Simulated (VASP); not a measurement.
Here is a VASP 6.6.1 calculation.

Contents of INCAR:

```
ALGO = Fast ; EDIFF = 1E-7
EDIFFG = -0.005 ; ENCUT = 600
GGA = CA ; IBRION = 2
ISIF = 3 ; ISMEAR = -1
LASPH = T ; LCHARG = F
LREAL = F ; LWAVE = F
NELM = 100 ; NSW = 60
PREC = Accurate ; SIGMA = 0.05
```

The input KPOINTS:

```
k-points
0
Gamma
  10 10 10
```

The input POSCAR:

```
NaAu2
1.0
    1.4819100000      0.8555800000      7.4692000000
   -1.4819100000      0.8555800000      7.4692000000
    0.0000000000     -1.7111600000      7.4692000000
Na Au
1 2
Direct
    0.0000000000      0.0000000000      0.0000000000
    0.2229600000      0.2229600000      0.2229600000
    0.7770400000      0.7770400000      0.7770400000
```

Potentials or basis: VASP PAW LDA potentials, release 64 (Na_pv, Au).

Launch:

```sh
$ cat potpaw_LDA.64/Na_pv/POTCAR potpaw_LDA.64/Au/POTCAR > POTCAR
$ mpirun -np 1 vasp_std > vasp.out
```

Task: Estimate the relaxed cell.

Result: a = 7.508 Å, b = 7.508 Å, c = 7.508 Å, α = 21.92°, β = 21.92°, γ = 21.92°.

Task: What does it give for the space group after relaxing (to 0.05 Å)?

Result: R-3m (No. 166).

Task: Estimate the band gap on the k mesh.

Result: None (metal or under the smearing width).

Final structure:
```xyz
3
Lattice="1.4276 0.8242 7.3253 -1.4276 0.8242 7.3253 0.0000 -1.6484 7.3253" Properties=species:S:1:pos:R:3 pbc="T T T"
Na    0.0000    0.0000    0.0000
Au    0.0000    0.0000    4.9003
Au    0.0000    0.0000   17.0755
```

The run has no spin-orbit coupling, so splittings on Au are missing.

The LDA cell relaxation behind this (3 atoms in its input) needed 59 min on one MPI rank of Intel Xeon Platinum 8488C (Sapphire Rapids). The host was shared with other jobs.
